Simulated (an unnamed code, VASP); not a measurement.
## Cross-check of CdPbO2 between VASP and the unnamed code

One calculation is typed for both programs; each brings its own data sets and cutoff. How far apart do they land? The cell is invented: As first built, before any earlier steps moved the atoms: it takes the EuO structure with some of its atoms replaced by other elements, volume scaled by an estimate. It may not be a known or stable phase. The cell comes out of the VASP series on this material, whose earlier steps may have relaxed, scaled or displaced it; both programs get it as it stands.

Main program and level: unnamed code; plane waves, with VASP 6.6.1 beside it; single point at revPBE and band structure at revPBE.

## 1. Set-up

It takes space group C2 (No. 5, monoclinic). Conventional cell: a = 6.197 Å, b = 3.580 Å, c = 6.207 Å, α = 90.00°, β = 109.41°, γ = 90.00°. Pb has 6 O at 2.62 Å nearest. Nearest to Cd lie 6 O at 2.44 to 2.45 Å. Nearest to O lie 3 Cd at 2.44 to 2.45 Å and 3 Pb at 2.62 Å. As first built, before any earlier steps moved the atoms: sites of the EuO structure (space group 225) filled with other elements, volume scaled by an estimate. Farther neighbours and most contacts between anions are not listed.

## 2. VASP: single point, revPBE

A single point gives forces, pressure and levels at one fixed geometry, so differences don't come from the geometry; what else differs is listed under the comparison.

Lines of VASP's logs that name or quote its potential files are left out.

File INCAR:

```
SYSTEM = CdPbO2
PREC = Accurate
ENCUT = 520
EDIFF = 1E-06
NELM = 100
ISMEAR = -1
SIGMA = 0.05
LREAL = .FALSE.
ALGO = Normal
GGA = RE
NBANDS = 25
LORBIT = 11
LWAVE = .FALSE.
LCHARG = .TRUE.
ISIF = 2
LELF = .TRUE.
LVHAR = .TRUE.
```

File POSCAR:

```
CdPbO2
1.0
    3.0985697600     -1.7901685800      0.0000000000
    3.0985697600      1.7901685800      0.0000000000
   -2.0630447900      0.0000000000      5.8541862400
Pb Cd O
1 1 2
Direct
    0.4981870620      0.5018129380      0.5000000000
    0.0000853920      0.9999146080      0.0000000000
    0.7416981740      0.7427466730      0.2244488730
    0.2572533270      0.2583018260      0.7755511270
```

File KPOINTS:

```
Automatic mesh
0
Gamma
7 7 4
0 0 0
```

PAW data sets: Pb_d, Cd and O (PBE family, release 64).

Started as:

```
$ mpirun -np 2 vasp_std
```

Numbers of over 12 decimals in the logs are rounded to 6 here.

What it wrote:

```text
[banner, memory and clock lines left out]
running    2 mpi-ranks, on    1 nodes
 distrk:  each k-point on    2 cores,    1 groups
 distr:  one band on    1 cores,    2 groups

 POSCAR found type information on POSCAR PbCdO
 POSCAR found :  3 types and       4 ions
|                                                                             |
|               ----> ADVICE to this user running VASP <----                  |
|                                                                             |
|     You enforced a specific xc type in the INCAR file but a different       |
|     [... a line on the potential file left out ...]
|     I HOPE YOU KNOW WHAT YOU ARE DOING!                                     |
|                                                                             |

 LDA part: xc-table for (Slater+PW92), standard interpolation
|                                                                             |
|           W    W    AA    RRRRR   N    N  II  N    N   GGGG   !!!           |
|           W    W   A  A   R    R  NN   N  II  NN   N  G    G  !!!           |
|           W    W  A    A  R    R  N N  N  II  N N  N  G       !!!           |
|           W WW W  AAAAAA  RRRRR   N  N N  II  N  N N  G  GGG   !            |
|           WW  WW  A    A  R   R   N   NN  II  N   NN  G    G                |
|           W    W  A    A  R    R  N    N  II  N    N   GGGG   !!!           |
|                                                                             |
|     The number of bands has been changed from the values supplied in        |
|     The orbitals not found in the WAVECAR file will be initialized with     |
|     random numbers, which is usually adequate. For correlated               |
|     calculations, however, you should redo the groundstate calculation.     |
|     I found NBANDS = 25. Now, NBANDS = 26.                                  |
|                                                                             |

 POSCAR, INCAR and KPOINTS ok, starting setup
 FFT: planning ... GRIDC
 FFT: planning ... GRID_SOFT
 FFT: planning ... GRID
 WAVECAR not read
 entering main loop
       N       E                     dE             d eps       ncg     rms          rms(c)
DAV:   1     0.398720045781E+03    0.39872E+03   -0.20137E+04  3136   0.169E+03
DAV:   2     0.168828758890E+02   -0.38184E+03   -0.36541E+03  3396   0.442E+02
DAV:   3    -0.196790573420E+02   -0.36562E+02   -0.35862E+02  3744   0.144E+02
DAV:   4    -0.208100691580E+02   -0.11310E+01   -0.11265E+01  3564   0.265E+01
DAV:   5    -0.208359392902E+02   -0.25870E-01   -0.25864E-01  3486   0.427E+00    0.127E+01
DAV:   6    -0.169258786028E+02    0.39101E+01   -0.20291E+01  4674   0.469E+01    0.924E+00
DAV:   7    -0.166892357653E+02    0.23664E+00   -0.27083E+00  3194   0.150E+01    0.422E+00
DAV:   8    -0.166740580257E+02    0.15178E-01   -0.51705E-01  3308   0.499E+00    0.132E+00
DAV:   9    -0.166649854306E+02    0.90726E-02   -0.38570E-02  4228   0.183E+00    0.338E-01
DAV:  10    -0.166648415201E+02    0.14391E-03   -0.70913E-03  3212   0.640E-01    0.108E-01
DAV:  11    -0.166652943275E+02   -0.45281E-03   -0.10572E-03  3316   0.209E-01    0.678E-02
DAV:  12    -0.166652544456E+02    0.39882E-04   -0.11233E-04  3946   0.776E-02    0.189E-02
DAV:  13    -0.166652545843E+02   -0.13871E-06   -0.99328E-06  3324   0.274E-02
   1 F= -.16665255E+02 E0= -.16665046E+02  d E =-.416555E-03
```

Parts of OUTCAR (step 2):

```text
ion  position               nearest neighbor table
   1  0.498  0.502  0.500-   4 2.62   3 2.62   3 2.62   4 2.62   3 2.62   4 2.62   2 3.58   2 3.58
                             2 3.58   2 3.58   2 3.59   2 3.59
   2  0.000  1.000  0.000-   3 2.44   4 2.44   3 2.45   4 2.45   3 2.45   4 2.45   1 3.58   1 3.58
                             1 3.58   1 3.58   1 3.59   1 3.59
   3  0.742  0.743  0.224-   2 2.44   2 2.45   2 2.45   1 2.62   1 2.62   1 2.62
   4  0.257  0.258  0.776-   2 2.44   2 2.45   2 2.45   1 2.62   1 2.62   1 2.62

  LATTYP: Found a base centered monoclinic cell.
 ALAT       =     6.1971395200
 B/A-ratio  =     0.5777402862
 C/A-ratio  =     1.0016015503
 COS(beta)  =    -0.3323704423

 Subroutine GETGRP returns: Found  2 space group operations
 (whereof  2 operations were pure point group operations)

The static configuration has the point symmetry C_2 .

 Found     60 irreducible k-points:

   k-points           NKPTS =     60   k-points in BZ     NKDIM =     60   number of bands    NBANDS=     26

   dimension x,y,z NGX =    28 NGY =   28 NGZ =   48
   dimension x,y,z NGXF=    56 NGYF=   56 NGZF=   96

   ENCUT  =  520.0 eV  38.22 Ry    6.18 a.u.   6.65  6.65 11.54*2*pi/ulx,y,z

   NELECT =      38.0000    total number of electrons

 k-points in reciprocal lattice and weights: Automatic mesh
   0.00000000  0.00000000  0.00000000       0.005
   0.14285714  0.00000000  0.00000000       0.020
   0.28571429  0.00000000  0.00000000       0.020
   0.42857143  0.00000000  0.00000000       0.020
   0.14285714  0.14285714  0.00000000       0.010
   0.28571429  0.14285714  0.00000000       0.020
   0.42857143  0.14285714 -0.00000000       0.020
  -0.42857143  0.14285714  0.00000000       0.020
  -0.28571429  0.14285714 -0.00000000       0.020
[...]
0.42857143  0.42857143  0.50000000       0.010
  -0.42857143  0.42857143  0.50000000       0.010

 average (electrostatic) potential at core
       1 -92.4826       2 -36.1478       3 -70.1329       4 -70.1329

 E-fermi :   4.4475

 k-point     1 :       0.0000    0.0000    0.0000
  band No.  band energies     occupation
    ...
     15       2.3177      2.00000
     16       2.5264      2.00000
     17       2.5291      2.00000
     18       3.2184      2.00000
     19       3.2258      2.00000
     20       6.1139      0.00000
     21       7.9353      0.00000
     22      11.1958      0.00000
     23      11.1985      0.00000
     24      15.9633      0.00000
    ...

 k-point     2 :       0.1429    0.0000    0.0000
  band No.  band energies     occupation
    ...
     15       2.1865      2.00000
     16       2.4906      2.00000
     17       2.5580      2.00000
     18       3.0717      2.00000
     19       3.2969      2.00000
     20       6.9067      0.00000
     21       7.5107      0.00000
     22      10.2286      0.00000
     23      11.1008      0.00000
     24      14.2123      0.00000
    ...

 k-point     3 :       0.2857    0.0000    0.0000
  band No.  band energies     occupation
    ...
     15       0.9687      2.00000
     16       2.3612      2.00000
     17       2.4079      2.00000
     18       2.7797      2.00000
     19       3.9745      1.99984
     20       6.7777      0.00000
     21       8.2211      0.00000
     22       9.2083      0.00000
     23      10.7478      0.00000
     24      12.3342      0.00000
    ...

  Total       -0.0090971      0.0043963     -0.0060162      0.0000000      0.0000000      0.0048101
  in kB       -0.2244202      0.1084546     -0.1484174      0.0000000      0.0000000      0.1186632
  external PRESSURE =      -0.0881277 kB  Pullay stress =       0.0000000 kB

  energy-cutoff  :      520.00
  volume of cell :       64.95
      direct lattice vectors                 reciprocal lattice vectors
     3.098569760 -1.790168580  0.000000000     0.161364771 -0.279303304  0.056865760
     3.098569760  1.790168580  0.000000000     0.161364771  0.279303304  0.056865760
    -2.063044790  0.000000000  5.854186240     0.000000000  0.000000000  0.170817934

 POSITION                                       TOTAL-FORCE (eV/Angst)
 -----------------------------------------------------------------------------------
      2.06705      0.00649      2.92709         0.000000     -0.003471      0.000000
      3.09857      1.78986      0.00000         0.000000      0.008207      0.000000
      4.13661      0.00188      1.31397        -0.009719     -0.002368     -0.000618
     -0.00251      0.00188      4.54022         0.009719     -0.002368      0.000618
 -----------------------------------------------------------------------------------
    total drift:                                0.000000     -0.000034     -0.000000

  FREE ENERGIE OF THE ION-ELECTRON SYSTEM (eV)
  ---------------------------------------------------
  free  energy   TOTEN  =       -16.6652545843 eV

  energy  without entropy=      -16.6648380293  energy(sigma->0) =      -16.66504631

 total charge
# of ion       s       p       d       tot
------------------------------------------
    1        1.511   0.449   9.864  11.824
    2        0.324   0.207   9.629  10.160
    3        1.582   3.310   0.000   4.892
    4        1.582   3.310   0.000   4.892
--------------------------------------------------
tot          4.999   7.276  19.494  31.769

[... 3 further parts left out ...]
```

The run ends at a pressure of -0.01 GPa, with forces up to 0.010 eV/Å.

## 3. The unnamed code: single point, revPBE

The unnamed code runs on its default PAW (the set named soft_2) files.

The same cell, functional, mesh and smearing now go to the unnamed code, which takes its cutoff from its data sets.

File input.yaml:

```yaml
crystal:
  lattice:
    - [3.09856976, -1.79016858, 0.0]
    - [3.09856976, 1.79016858, 0.0]
    - [-2.06304479, 0.0, 5.85418624]
  atoms:
    - { symbol: Pb, position: [0.498187062, 0.501812938, 0.5] }
    - { symbol: Cd, position: [8.5392e-05, 0.999914608, 0.0] }
    - { symbol: O, position: [0.741698174, 0.742746673, 0.224448873] }
    - { symbol: O, position: [0.257253327, 0.258301826, 0.775551127] }
hamiltonian:
  xc: revpbe
  pseudopotentials: { kind: paw }
kpoints:
  mp_grid: { grid: [7, 7, 4] }
scf:
  occupations: { method: fermi_dirac, width: 0.05 }
  n_extra_bands: 5
output:
  forces: true
  stress: true
  eigenvalues: true
```

Started as:

```
$ dft run input.yaml --threads 2 --pin off --max-ram 4608MiB --backend cpu --events-out ev --progress --plain --runs-dir out
```

What it wrote:

```text
scf.n_extra_bands = 5 over 23 filled bands (N_el = 46.0): the run solves 28 bands
Engine: dft, aarch64-unknown-linux-gnu
Pseudopotentials: kind: paw
Pseudopotential: Pb, paw, valence charge 14, recommended cutoff 420 eV (normal), Pb.paw
Pseudopotential: Cd, paw, valence charge 20, recommended cutoff 420 eV (normal), Cd.paw
Pseudopotential: O, paw, valence charge 6, recommended cutoff 420 eV (normal), O.paw
Functional definition: revPBE
  parameter kappa = 1.245
  parameter beta = 0.066725
  exchange = pbe_x(kappa = kappa, mu = beta*pi^2/3)
  correlation = pbe_c(beta = beta)
Crystal: 4 atoms, lattice volume = 64.946 Å³
Basis set: ecut = 420 eV, 1237 PW (Γ), exchange–correlation on 48×48×90 points (8 copies of the dense FFT grid, shifted against one another)
Bands: 28, of which v1, the nominal top of the filled ones, is band 23 counted from 1 (22 counted from 0)
Symmetry: 2 space group operations
Space group: C2 (ITA 5), of the structure as read, at distance tolerance 4.0e-5 Å
k-points: 60 of 196 (time reversal used)
Non-local potential: Pb, projectors of the file, l = 0: 2, l = 1: 2, l = 2: 2, l = 3: 2
Non-local potential: Cd, projectors of the file, l = 0: 3, l = 1: 2, l = 2: 2, l = 3: 1
Non-local potential: O, projectors of the file, l = 0: 2, l = 1: 2, l = 2: 1
PAW form: soft (Blöchl's): semilocal exchange-correlation on the pseudo side does not see the compensation charge
PAW frozen core: Pb, regenerated for the run's functional, and the local potential with it (the file was generated under x = pbe(κ = 0.804, μ = 0.219515), c = pbe(β = 0.066725))
PAW frozen core: Cd, regenerated for the run's functional, and the local potential with it (the file was generated under x = pbe(κ = 0.804, μ = 0.219515), c = pbe(β = 0.066725))
PAW frozen core: O, regenerated for the run's functional, and the local potential with it (the file was generated under x = pbe(κ = 0.804, μ = 0.219515), c = pbe(β = 0.066725))
PAW one-centre angular grid: Pb, 590 points (default); XC on 64 Gauss nodes
PAW one-centre angular grid: Cd, 590 points (default); XC on 64 Gauss nodes
PAW one-centre angular grid: O, 110 points (default); XC on 64 Gauss nodes
Initial density: superposition of atomic densities (neutral atoms: chi_scale 0, normalization atom), corrected by the library's trained network
Initial wavefunctions: pseudopotential atomic-orbital guess
Functional: x = revpbe(κ = 1.245, μ = 0.219515), c = pbe(β = 0.066725)
SCF iter   1: F=—  HF=-21313.747521 eV  |F-HF|=—  |Δ(HF+E_count)|=         —  Δρ=4.87e-3  dr2=1.53e-2  ethr=1.77e-3  ⟨swp⟩=6.1  Hψ=6745  notcnv=0
preconditioner: auto → Resta (q_TF=auto, 2.576 Å⁻¹)  ε∞=5.0  [insulator: Δε(μ)=0.421 eV  Ē_g=14.143 eV  σ=0.050 eV  W_gap=0.94  n_scr=22 (ndim 8)  ℏωp=28.4 eV  f_vac=0.001  D(μ)=0.02/eV (n_scr^D=0)  ε∞_Penn≈5.0]
SCF iter   2: F=—  HF=-21313.745971 eV  |F-HF|=—  |Δ(HF+E_count)|=   1.55e-3  Δρ=2.19e-3  dr2=3.44e-3  ethr=3.32e-5  ⟨swp⟩=3.0  Hψ=3243  notcnv=0  defer=14
SCF iter   3: F=—  HF=-21313.745537 eV  |F-HF|=—  |Δ(HF+E_count)|=   4.34e-4  Δρ=5.81e-4  dr2=2.66e-4  ethr=7.47e-6  ⟨swp⟩=2.3  Hψ=2699  notcnv=0  defer=14
SCF iter   4: F=—  HF=-21313.745560 eV  |F-HF|=—  |Δ(HF+E_count)|=   2.34e-5  Δρ=1.29e-4  dr2=9.34e-6  ethr=5.78e-7  ⟨swp⟩=2.1  Hψ=2268  notcnv=0  defer=14
SCF iter   5: F=—  HF=-21313.745559 eV  |F-HF|=—  |Δ(HF+E_count)|=   6.24e-7  Δρ=4.20e-5  dr2=8.09e-7  ethr=2.03e-8  ⟨swp⟩=2.0  Hψ=2348  notcnv=0  defer=14
SCF iter   6: F=-21313.745561 eV  HF=-21313.745561 eV  |F-HF|=5.33e-8  |Δ(HF+E_count)|=   2.02e-6  Δρ=7.21e-6  dr2=2.45e-8  ethr=2.17e-10  ⟨swp⟩=8.8  Hψ=8461  notcnv=0
SCF 1 converged in 6 iterations: F = -21313.745561 eV  dr2 = 2.45e-8
  greatest PAW one-centre occupation: 1.000 electrons in one spin orbital (limit 2), on the Cd atom at site 1 (counted from 0), in its partial waves of l = 1
SCF converged after 6 iterations
Free energy (F): -21313.745561 eV
Harris-Foulkes:  -21313.745561 eV  (|F-HF|=5.33e-8)
Internal energy: -21313.745163 eV  (E = F + TS)
E sigma→0 (E₀):  -21313.745362 eV
Entropy (-TS):   -0.000399 eV (-0.100 meV/atom)
Fermi energy:    10.802120 eV
--- Per-component energies (eV) ---
  E_band       = -427.877716
  E_kinetic    = 1137.528214
  E_local      = -4820.275922  (includes V_loc(G=0)·N_el)
  E_nonlocal   = 479.543115
  E_hartree    = 2129.255235
  E_xc         = -545.768517
  E_vxc        = -541.555019  (∫ρ·V_xc dr)
  E_paw        = -14821.282466  (= ΣΔE_a)
  E_vpaw       = -941.628527  (= ΣTr[D̂ρ^β])
  E_aug_tail   = 0.004724  (compensation charges beyond the density's cutoff)
  E_ewald      = -4872.693456
  E_core_change = -0.056090  (= ΣΔE_core)
  E_smearing   = -0.000399  (= −TS)
  E_closure    = 0.000000  (closes the sum)
  Σ components = -21313.745561   (vs F -21313.745561, Δ=0.00e0)
--- Forces (eV/Å), atoms counted from 1 ---
  atom   1  Pb     0.00000000    -0.00324898    -0.00000000
  atom   2  Cd    -0.00000000     0.00761581     0.00000000
  atom   3  O     -0.00893093    -0.00218335    -0.04065243
  atom   4  O      0.00893093    -0.00218335     0.04065243
  max |Σ_I F_I| component: 1.24e-7 eV/Å
--- Stress (GPa, compression-positive) ---
       -0.343646      -0.000000       0.016627
       -0.000000      -0.300145       0.000000
        0.016627       0.000000      -0.246669
  P = ⅓ Tr σ = -0.2968 GPa (-2.968 kbar)
--- Band table (eV; the first three rows and the last of 60) ---
  k-point 0: bands = [... 19 lower, 8.8659, 8.8685, 9.5678, 9.5753, 12.4713, 14.2955, 17.5450, 17.5478, ... 1 higher]
  k-point 1: bands = [... 19 lower, 8.9413, 9.3459, 9.4837, 9.4925, 11.8114, 15.2754, 17.7624, 17.7667, ... 1 higher]
  k-point 2: bands = [... 19 lower, 9.0473, 9.3664, 9.3793, 10.2609, 10.9294, 17.2061, 17.5380, 18.0195, ... 1 higher]
  k-point 59: bands = [... 19 lower, 7.8058, 8.2643, 8.5355, 10.3854, 13.2902, 14.9980, 15.4287, 16.4689, ... 1 higher]
```

Run time: 5.6 s. Hardware: 2 threads of Arm Neoverse V2, shared host; peak memory 0.36 GiB.

The run ends at a pressure of -0.30 GPa, with forces up to 0.042 eV/Å.

## 4. Differences

Known differences besides the PAW data sets themselves: the data sets hold 46 valence electrons in the unnamed code (default PAW (the set named soft_2) files) and 38 in VASP; the cutoff is 420 eV in the unnamed code and 520 eV in VASP; the unnamed code makes its cores anew for this functional, VASP keeps those of its PBE data sets; VASP leaves aspherical gradient terms in its spheres out (LASPH is not set), the unnamed code keeps them. Total energies have different zeros and are not compared.

Compared:

| quantity | unnamed code | VASP | difference |
| --- | --- | --- | --- |
| pressure (GPa) | -0.30 | -0.01 | -0.29 |
| gap on the k mesh (eV) | 0.391 | 0.386 | +0.005 |

At this near-relaxed geometry the largest component of a force difference is 40 meV/Å. The unnamed code's pressure holds a Pulay correction of 0.37 GPa; VASP's holds none.

## 5. Looking for the cause

The difference is large enough to ask for its cause, so further runs change the set-up of one program at a time, as the table lists.

| run | r.m.s. force difference (meV/Å) |
| --- | --- |
| as above | 16 |
| cores kept as stored, as VASP does | 16 |
| unnamed code's larger PAW set (cutoff 900 eV) | 17 |
| norm-conserving potentials (cutoff 1240 eV) | 19 |

Wall times of the further runs, in the table's order: the unnamed code 5.5 s, the unnamed code 25 s and the unnamed code 45 s, on 2 threads of Arm Neoverse V2, shared host.

[end of part 1 of 2]

[Lines on the potential files, build, host, timing and source positions are cut from VASP's logs without a mark.]

[Logs are printed without paths, hosts, clocks, repeated set-up lines and the standing remarks that a program may print on its own settings, such as how far it seeks lower states.]

[Hosts, paths, dates, database ids (printed as entryN), source tags and the programs' standing remarks are cut or masked in the printed files.]
